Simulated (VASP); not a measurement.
# Ga2Os (a cell with a defect) in VASP: further runs

One crystal, Ga2Os (a cell with a defect), is run at these levels: PBE; tasks: single point.

All numbers are computed with VASP 6.6.1; they aren't measurements. Logs are shortened: lines on timing, memory, paths and dates and some standing lists are left out, and cuts for length are marked.

### Step 1. The crystal as given

The cell holds a defect, 6 atoms: a = 4.685 Å, b = 4.719 Å, c = 4.535 Å, α = 102.23°, β = 60.91°, γ = 118.26°.

The cell was built by a generator and needn't be a form met in nature.

### Step 2. Single point, PBE

Input file INCAR:

```
SYSTEM = Ga2Os
PREC     = Accurate       ! precision mode
ENCUT    = 520            ! plane-wave cutoff, eV
EDIFF    = 1E-6           ! SCF threshold, eV
ISMEAR   = 1              ! smearing method
SIGMA    = 0.15           ! smearing width, eV
LREAL    = .FALSE.        ! projectors in reciprocal space
LASPH    = .TRUE.         ! aspherical terms in the spheres
NELM     = 60             ! most SCF steps
ALGO     = Normal         ! electronic algorithm
ISIF     = 2              ! what is computed and relaxed
LWAVE    = .FALSE.        ! write WAVECAR
LCHARG   = .FALSE.        ! write CHGCAR
GGA      = PE             ! functional
NBANDS   = 43             ! bands
```

Input file KPOINTS:

```
regular mesh
0
G
  4 4 4
  0 0 0
```

Input file POSCAR:

```
Ga2Os
1.0
   -0.0807010000      4.6843750000      0.0601880000
    0.0887880000     -2.2866540000      4.1273510000
    3.9243610000      2.2720250000      0.0757340000
Os Ga
2 4
Direct
    0.9859538380      0.9927599037      0.0054906504
    0.6059706686      0.4938860592      0.8350109186
    0.2446390318      0.4982008519      0.5102844405
    0.6519292936      0.9934843129      0.6742177544
    0.3256937702      0.9911134785      0.3490894006
    0.9311146091      0.4797815643      0.1585437819
```

Potentials or basis: VASP PAW PBE potentials, release 64 (Os, Ga_d).

Run with:

```bash
cat potpaw_PBE.64/Os/POTCAR potpaw_PBE.64/Ga_d/POTCAR > POTCAR
mpirun -np 1 vasp_std > vasp.out
```

OUTCAR:

```text
SYSTEM = Ga2Os
   PREC = Accurate
   ENCUT = 520
   EDIFF = 1E-6
   ISMEAR = 1
   LREAL = .FALSE.
   LASPH = .TRUE.
   NELM = 60
   ISIF = 2
   GGA = PE

 ion  position               nearest neighbor table
   1  0.986  0.993  0.005-   6 2.35   2 2.43   6 2.52   2 2.59   5 2.61   4 2.65   4 2.65   5 2.70
                             5 2.72   4 2.73   3 3.01   3 3.10   3 3.13
   2  0.606  0.494  0.835-   4 2.40   1 2.43   4 2.50   1 2.59   6 2.61   3 2.61   6 2.68   3 2.69
                             6 2.74   3 2.74   5 3.03   5 3.03   5 3.14
   3  0.245  0.498  0.510-   5 2.39   4 2.47   5 2.50   4 2.53   6 2.57   2 2.61   6 2.61   2 2.69
                             2 2.74   6 2.85   1 3.01   1 3.10   1 3.13
   4  0.652  0.993  0.674-   2 2.40   3 2.47   2 2.50   3 2.53   5 2.58   1 2.65   1 2.65   5 2.67
                             1 2.73   5 2.76
   5  0.326  0.991  0.349-   3 2.39   3 2.50   6 2.53   6 2.54   4 2.58   1 2.61   4 2.67   1 2.70
                             1 2.72   4 2.76   2 3.03   2 3.03   2 3.14
   6  0.931  0.480  0.159-   1 2.35   1 2.52   5 2.53   5 2.54   3 2.57   2 2.61   3 2.61   2 2.68
                             2 2.74   3 2.85

  LATTYP: Found a triclinic cell.
 ALAT       =     4.5352444805
 B/A-ratio  =     1.7487899214
 C/A-ratio  =     1.0639808722
 COS(alpha) =     0.0028717000
 COS(beta)  =     0.2648713082
 COS(gamma) =     0.8564389215

  Lattice vectors:

 A1 = (  -3.9243610000,  -2.2720250000,  -0.0757340000)
 A2 = (  -7.9294230000,   0.1403250000,  -0.0912800000)
 A3 = (  -0.0080870000,  -2.3977210000,  -4.1875390000)

Analysis of symmetry for initial positions (statically):
=====================================================================
 Subroutine PRICEL returns:
 Original cell was already a primitive cell.

 Routine SETGRP: Setting up the symmetry group for a
 triclinic supercell.

 Subroutine GETGRP returns: Found  1 space group operations
 (whereof  1 operations were pure point group operations)
 out of a pool of  2 trial point group operations.

The static configuration has the point symmetry C_1 .

Analysis of symmetry for dynamics (positions and initial velocities):
=====================================================================
 Subroutine PRICEL returns:
 Original cell was already a primitive cell.

 Routine SETGRP: Setting up the symmetry group for a
 triclinic supercell.

 Subroutine GETGRP returns: Found  1 space group operations
 (whereof  1 operations were pure point group operations)
 out of a pool of  2 trial point group operations.
[... 114 lines left out ...]
   NFREE  =      0    steps in history (QN), initial steepest desc. (CG)
   ISIF   =      2    stress and relaxation
   ISYM   =      2    0-nonsym 1-usesym 2-fastsym
   POTIM  = 0.5000    time-step for ionic-motion
   TEBEG  =    0.0;   TEEND  =   0.0 temperature during run
   PSTRESS=    0.0 pullay stress
   NELECT =      68.0000    total number of electrons
   NUPDOWN=      -1.0000    fix difference up-down
   EMIN   =  10.00;   EMAX   =-10.00  energy-range for DOS
   EFERMI =   0.00;   METHOD = LEGACY
   ISMEAR =     1;   SIGMA  =   0.15  broadening in eV -4-tet -1-fermi 0-gaus
   EFERMI_NEDOS =   21; number of points for ismear=-14 and -15
   IALGO  =     38    algorithm
   IMIX   =      4    mixing-type and parameters
     AMIX     =   0.40;   BMIX     =  1.00
     AMIX_MAG =   1.60;   BMIX_MAG =  1.00
  volume/ion in A,a.u.               =      12.86        86.79
  Fermi-wavevector in a.u.,A,eV,Ry     =   1.569533  2.965987 33.517045  2.463433
  Thomas-Fermi vector in A             =   2.671401
   LORBIT       =      0    0 simple, 1 ext, 2 COOP (PROOUT), +10 PAW based schemes
   GGA     = PE    functional components
   LHFCALC =     F    Hartree Fock is set to
   AEXX    =    0.0000 exact exchange contribution
   IVDW    =     0    specifies the selected vdW correction
   LEPSILON=     F    determine dielectric tensor
   LRPA    =     F    only Hartree local field effects (RPA)
 non-spin polarized calculation
 Methfessel and Paxton  Order N= 1 SIGMA  =   0.15
  energy-cutoff  :      520.00
  volume of cell :       77.17
 maximum number of plane-waves:      2092
 NGX is ok and might be reduce to    36
   NGX = 17   NGY = 17   NGZ = 17

 number of electron      68.0000007 magnetization

 Free energy of the ion-electron system (eV)
  ---------------------------------------------------
  ext. energy  EPLUGINS =         0.00000000
  ---------------------------------------------------
  free energy    TOTEN  =       -30.32389318 eV

  energy without entropy =      -30.32401323  energy(sigma->0) =      -30.32393320

 E-fermi :  10.0527     XC(G=0): -13.5658

 val. band max:       10.0428993036   @ k =   0.2500   0.5000   0.5000
 cond. band min:      10.0547101824   @ k =  -0.0000   0.2500   0.5000
 fundamental gap:      0.0118108788
 Fermi energy:        10.0527060390

 k-point     1 :       0.0000    0.0000    0.0000
  band No.  band energies     occupation
      1      -6.0609      2.00000
      2      -6.0162      2.00000
      3      -5.7516      2.00000
      4      -5.7307      2.00000
      5      -5.7007      2.00000
      6      -5.6578      2.00000
[... 1093 lines left out ...]
     42      16.2117      0.00000
     43      16.5669      0.00000

 [... further k-points ...]

------------------------ aborting loop because EDIFF is reached ----------------------------------------

  FORCE on cell =-STRESS in cart. coord.  units (eV):
  Direction    XX          YY          ZZ          XY          YZ          ZX
  --------------------------------------------------------------------------------------
  -------------------------------------------------------------------------------------
  Total       14.4867431     16.1047183     34.6165210      1.3844771      2.0240079      2.2660780
  in kB      300.7870641    334.3809518    718.7400000     28.7457853     42.0243112     47.0503924
  external PRESSURE =     451.3026720 kB  Pullay stress =       0.0000000 kB

 VOLUME and BASIS-vectors are now :
 -----------------------------------------------------------------------------
  energy-cutoff  :      520.00
  volume of cell :       77.17
      direct lattice vectors                 reciprocal lattice vectors
    -0.080701000  4.684375000  0.060188000    -0.123768314  0.209815629  0.118905537
     0.088788000 -2.286654000  4.127351000    -0.002825334 -0.003140157  0.240607209
     3.924361000  2.272025000  0.075734000     0.252337292  0.004385718 -0.002998510

 POSITION                                       TOTAL-FORCE (eV/Angst)
 -----------------------------------------------------------------------------------
      0.03012      2.36095      4.15723         1.714124      1.098505      0.088229
      3.27183      3.60641      2.13815        -1.525682     -1.098592     -0.655958
      2.02703      1.16615      2.10962        -0.161701      1.049110     -0.833365
      2.68147      2.31397      4.19076        -0.141370      0.572118     -0.628520
      1.43167      0.05248      4.13671        -0.686283     -0.956984      0.620732
      0.58964      3.62481      2.04828         0.800912     -0.664157      1.408882
 -----------------------------------------------------------------------------------
    total drift:                                0.000180     -0.000049     -0.000135

  FREE ENERGIE OF THE ION-ELECTRON SYSTEM (eV)
  ---------------------------------------------------
  free  energy   TOTEN  =       -30.3238931758 eV

  energy  without entropy=      -30.3240132339  energy(sigma->0) =      -30.32393320
```

OSZICAR:

```text
N       E                     dE             d eps       ncg     rms          rms(c)
DAV:   1     0.635605854437E+03    0.63561E+03   -0.30683E+04  3472   0.307E+03
DAV:   2     0.705190616840E+02   -0.56509E+03   -0.54401E+03  3128   0.670E+02
DAV:   3    -0.253440804229E+02   -0.95863E+02   -0.91813E+02  3390   0.204E+02
DAV:   4    -0.313011557288E+02   -0.59571E+01   -0.57693E+01  3763   0.528E+01
DAV:   5    -0.314739219835E+02   -0.17277E+00   -0.17177E+00  3754   0.885E+00    0.241E+01
DAV:   6    -0.306229531184E+02    0.85097E+00   -0.19912E+00  3940   0.149E+01    0.107E+01
DAV:   7    -0.304088542410E+02    0.21410E+00   -0.11374E+00  4392   0.119E+01    0.616E+00
DAV:   8    -0.303270431933E+02    0.81811E-01   -0.30843E-01  3845   0.415E+00    0.547E-01
DAV:   9    -0.303247869007E+02    0.22563E-02   -0.31413E-02  3848   0.174E+00    0.582E-01
DAV:  10    -0.303240377666E+02    0.74913E-03   -0.64311E-03  3382   0.691E-01    0.278E-01
DAV:  11    -0.303239996996E+02    0.38067E-04   -0.11221E-03  3744   0.298E-01    0.604E-02
DAV:  12    -0.303239092327E+02    0.90467E-04   -0.23619E-04  3470   0.193E-01    0.523E-02
DAV:  13    -0.303238925788E+02    0.16654E-04   -0.48899E-05  3644   0.144E-01    0.251E-02
DAV:  14    -0.303238935387E+02   -0.95988E-06   -0.11347E-05  3687   0.474E-02    0.806E-03
DAV:  15    -0.303238931758E+02    0.36280E-06   -0.18846E-06  1942   0.206E-02
   1 F= -.30323893E+02 E0= -.30323933E+02  d E =0.120058E-03
```

stdout:

```text
POSCAR found type information on POSCAR OsGa
 POSCAR found :  2 types and       6 ions
 scaLAPACK will be used
 LDA part: xc-table for (Slater+PW92), standard interpolation
 POSCAR, INCAR and KPOINTS ok, starting setup
 FFT: planning ... GRIDC
 FFT: planning ... GRID_SOFT
 FFT: planning ... GRID
 WAVECAR not read
 entering main loop
```

Wall time 2.7 min (1 thread of AMD EPYC 7R43 (Zen 3), shared host); peak memory 0.21 GiB.

What came out:

* Free energy: -30.3239 eV
* Pressure: 45.1 GPa
* Largest force: 2.038 eV/Å
* Band gap on the k mesh: none (metal or under the smearing width)

Forces on the atoms (eV/Å):
```
Os   1.714  1.099  0.088
Os  -1.526 -1.099 -0.656
Ga  -0.162  1.049 -0.833
Ga  -0.141  0.572 -0.629
Ga  -0.686 -0.957  0.621
Ga   0.801 -0.664  1.409
```

Levels at points of the mesh, in eV from the Fermi level:
| k point | band 31 | band 32 | band 33 | band 34 | band 35 | band 36 | band 37 | band 38 |
| --- | --- | --- | --- | --- | --- | --- | --- | --- |
| (0.00, 0.00, 0.00) | -2.35 | -0.99 | -0.21 | 0.31 | 0.60 | 1.05 | 1.16 | 2.42 |
| (0.50, 0.00, 0.00) | -2.81 | -2.55 | -0.07 | 0.19 | 0.33 | 1.31 | 1.51 | 4.29 |
| (0.00, 0.50, 0.00) | -0.72 | -0.57 | -0.33 | 0.22 | 1.15 | 1.36 | 1.90 | 2.29 |
| (0.50, 0.50, 0.00) | -2.95 | -2.13 | -1.32 | -0.65 | 0.20 | 1.70 | 1.86 | 4.30 |
| (0.00, 0.00, 0.50) | -2.84 | -2.27 | -1.26 | -1.07 | 0.37 | 1.23 | 1.44 | 2.29 |
| (0.50, 0.00, 0.50) | -2.21 | -1.79 | -0.12 | 0.04 | 0.23 | 0.66 | 1.79 | 3.68 |
| (0.00, 0.50, 0.50) | -1.94 | -1.74 | -0.44 | -0.25 | 0.42 | 0.43 | 4.15 | 4.29 |
| (0.50, 0.50, 0.50) | -2.86 | -2.09 | -1.51 | -0.57 | 0.69 | 1.18 | 2.29 | 4.00 |

Caveat: the k mesh is coarse (spacing up to 0.43 Å⁻¹), so the values aren't converged; the pressure on the cell as given is tens of GPa. The run has no spin-orbit coupling, so splittings on Os are missing.

### Step 3. Single point, PBE

Input file INCAR:

```
SYSTEM = Ga2Os
PREC = Accurate
ENCUT = 520
EDIFF = 1E-7
ISMEAR = 1
SIGMA = 0.15
LREAL = .False.
LASPH = .True.
NELM = 100
ALGO = Normal
ISIF = 2
LWAVE = .False.
LCHARG = .True.
GGA = PE
LELF = .True.
LVHAR = .True.
NBANDS = 43
```

Input file KPOINTS:

```
regular mesh
0
Gamma
  4 4 4
  0 0 0
```

Input file POSCAR:

```
Ga2Os
1.0
   -0.0807010000      4.6843750000      0.0601880000
    0.0887880000     -2.2866540000      4.1273510000
    3.9243610000      2.2720250000      0.0757340000
Os Ga
2 4
Direct
    0.9898144070      1.0008628091      0.0101530938
    0.6014126638      0.4866987977      0.8299760370
    0.2414282257      0.4994451903      0.5249862996
    0.6408815450      0.9871786728      0.6788066036
    0.3374256832      0.9967896734      0.3246252393
    0.9355432495      0.4766690684      0.1647340249
```

Potentials or basis: VASP PAW PBE potentials, release 64 (Os, Ga_d).

Run with:

```bash
cat potpaw_PBE.64/Os/POTCAR potpaw_PBE.64/Ga_d/POTCAR > POTCAR
mpirun -np 1 vasp_std > vasp.out
```

It took 2.6 min on 1 thread of AMD EPYC 7R43 (Zen 3), shared host; peak memory 0.22 GiB.

Results (log left out):

| Quantity | Value |
| --- | --- |
| Free energy | -30.3275 eV |
| Pressure | 45.1 GPa |
| Largest force | 2.907 eV/Å |
| Band gap on the k mesh | none (metal or under the smearing width) |

Forces in eV/Å, atoms in the order of the input:
```
Os   0.865  0.698 -2.036
Os  -0.938 -0.217  0.725
Ga  -0.511  0.610 -0.835
Ga  -0.653  1.063 -0.490
Ga   0.236 -0.696  0.329
Ga   1.000 -1.458  2.308
```

Stress tensor (GPa, compression positive):
```
31.10  0.68  5.17
 0.68 33.11  3.87
 5.17  3.87 71.05
```

Levels at points of the mesh, in eV from the Fermi level:
```tsv
k point	band 31	band 32	band 33	band 34	band 35	band 36	band 37	band 38
(0.00, 0.00, 0.00)	-2.38	-1.15	-0.19	0.34	0.50	1.04	1.20	2.48
(0.50, 0.00, 0.00)	-2.82	-2.36	-0.19	0.24	0.24	1.40	1.66	4.23
(0.00, 0.50, 0.00)	-0.62	-0.47	-0.29	0.08	1.23	1.33	2.06	2.21
(0.50, 0.50, 0.00)	-2.91	-2.24	-1.29	-0.75	0.27	1.89	1.98	4.15
(0.00, 0.00, 0.50)	-2.83	-2.31	-1.30	-1.13	0.41	1.11	1.57	2.39
(0.50, 0.00, 0.50)	-2.20	-1.82	-0.05	0.20	0.23	0.52	1.68	3.61
(0.00, 0.50, 0.50)	-1.91	-1.68	-0.30	-0.29	0.37	0.56	4.26	4.28
(0.50, 0.50, 0.50)	-2.72	-2.21	-1.40	-0.77	0.57	1.22	2.08	4.06
```

Caveat: the k mesh is coarse (spacing up to 0.43 Å⁻¹), so the values aren't converged; the pressure on the cell as given is tens of GPa.

### Step 4. Single point, PBE

Input file INCAR:

```
SYSTEM = Ga2Os
  PREC = Accurate
  ENCUT = 520
  EDIFF = 1E-7
  ISMEAR = 1
  SIGMA = 0.15
  LREAL = .False.
  LASPH = .True.
  NELM = 80
  ALGO = Normal
  ISIF = 2
  LWAVE = .False.
  LCHARG = .True.
  GGA = PE
  LELF = .True.
  LVHAR = .True.
  NBANDS = 43
```

KPOINTS is that of step 3.

Input file POSCAR:

```
Ga2Os
1.0
   -0.0807010000      4.6843750000      0.0601880000
    0.0887880000     -2.2866540000      4.1273510000
    3.9243610000      2.2720250000      0.0757340000
Os Ga
2 4
Direct
    0.9916042345      1.0044138080      0.0166502419
    0.5985083330      0.4813939625      0.8230930370
    0.2405008605      0.4957562047      0.5358606046
    0.6363243086      0.9786374062      0.6794152602
    0.3453996671      1.0041388731      0.3030013335
    0.9360949919      0.4863348570      0.1759270115
```

Run with:

```bash
cat potpaw_PBE.64/Os/POTCAR potpaw_PBE.64/Ga_d/POTCAR > POTCAR
mpirun -np 1 vasp_std > vasp.out
```

It took 3 min on 1 thread of AMD EPYC 7R43 (Zen 3), shared host; peak memory 0.22 GiB.

Results (log left out):

```yaml
Free_energy: -30.3798 eV
Pressure: 45.3 GPa
Largest_force: 2.323 eV/Å
Band_gap_on_the_k_mesh: none (metal or under the smearing width)
```

Forces on the atoms (eV/Å):
```
Os   0.579 -0.328 -2.226
Os  -0.536  0.601  1.138
Ga  -0.686 -0.147 -0.749
Ga  -1.055  1.064  0.076
Ga   1.005  0.134  0.202
Ga   0.692 -1.325  1.560
```

Stress tensor (GPa, compression positive):
```
34.08  0.33  4.32
 0.33 33.08  4.11
 4.32  4.11 68.81
```

Levels at points of the mesh, in eV from the Fermi level:
```tsv
k point	band 30	band 31	band 32	band 33	band 34	band 35	band 36	band 37	band 38	band 39
(0.00, 0.00, 0.00)	-2.62	-2.46	-1.40	-0.08	0.39	0.50	1.08	1.11	2.48	2.57
(0.50, 0.00, 0.00)	-2.85	-2.70	-2.19	-0.33	0.22	0.26	1.52	1.73	4.07	4.28
(0.00, 0.50, 0.00)	-3.08	-0.52	-0.46	-0.24	-0.06	1.23	1.31	2.09	2.16	3.00
(0.50, 0.50, 0.00)	-3.22	-2.82	-2.32	-1.28	-0.83	0.24	1.84	2.13	4.01	4.74
(0.00, 0.00, 0.50)	-2.82	-2.78	-2.27	-1.37	-1.25	0.48	1.06	1.62	2.37	2.48
(0.50, 0.00, 0.50)	-2.24	-2.20	-1.90	-0.01	0.26	0.32	0.37	1.67	3.61	4.88
(0.00, 0.50, 0.50)	-3.21	-1.87	-1.69	-0.32	-0.22	0.35	0.67	4.23	4.29	5.62
(0.50, 0.50, 0.50)	-2.87	-2.65	-2.31	-1.30	-0.91	0.42	1.26	1.88	4.03	5.00
```

Caveat: the k mesh is coarse (spacing up to 0.43 Å⁻¹), so the values aren't converged; the pressure on the cell as given is tens of GPa.
